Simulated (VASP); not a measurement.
Here is the system:

```yaml
crystal:
  lattice:
    - [4.06716, 0.00000, 0.00000]
    - [0.00000, 4.06716, 0.00000]
    - [0.00000, 0.00000, 4.06716]
  atoms:
    - { symbol: Sr, position: [0.50000, 0.50000, 0.50000] }
    - { symbol: Sn, position: [0.00000, 0.00000, 0.00000] }
    - { symbol: O, position: [0.50000, 0.00000, 0.00000] }
    - { symbol: O, position: [0.00000, 0.50000, 0.00000] }
    - { symbol: O, position: [0.00000, 0.00000, 0.50000] }
```

Level of theory: r2SCAN meta-GGA, VASP's PBE PAW potentials (set 64) (plane waves; VASP). Numerical set-up: 520 eV cut-off, 6×6×6 Γ-centred mesh, tetrahedra with Blöchl corrections, potentials Sr_sv Sn_d O.

Unless said otherwise, spin-orbit coupling is left out, though it shifts the bands of the heavy elements here.

Q: Give the energies of bands 13 to 24 at the high-symmetry points, in eV from the valence-band maximum.

A: 
```json
[
 {"band": "13", "Γ": "-4.97", "X": "-4.82", "M": "-6.73", "R": "-8.96"},
 {"band": "14", "Γ": "-4.97", "X": "-4.82", "M": "-4.34", "R": "-2.54"},
 {"band": "15", "Γ": "-4.97", "X": "-4.43", "M": "-3.28", "R": "-2.54"},
 {"band": "16", "Γ": "-1.10", "X": "-2.61", "M": "-1.72", "R": "-2.54"},
 {"band": "17", "Γ": "-1.10", "X": "-1.75", "M": "-1.72", "R": "-0.63"},
 {"band": "18", "Γ": "-1.10", "X": "-1.30", "M": "-1.70", "R": "-0.63"},
 {"band": "19", "Γ": "-0.84", "X": "-1.30", "M": "-1.70", "R": "0.00"},
 {"band": "20", "Γ": "-0.84", "X": "-1.20", "M": "-0.64", "R": "0.00"},
 {"band": "21", "Γ": "-0.84", "X": "-1.20", "M": "-0.07", "R": "0.00"},
 {"band": "22", "Γ": "2.15", "X": "6.14", "M": "7.69", "R": "6.25"},
 {"band": "23", "Γ": "5.80", "X": "7.46", "M": "8.27", "R": "6.25"},
 {"band": "24", "Γ": "5.80", "X": "7.47", "M": "9.15", "R": "6.25"}
]
```

The gap is indirect, 2.15 eV, from the valence maximum at R to the conduction minimum at Γ.

The structure comes from a computed database's SrSnO3 entry (Pm-3m); how it stands against other phases isn't given here. It was relaxed first.
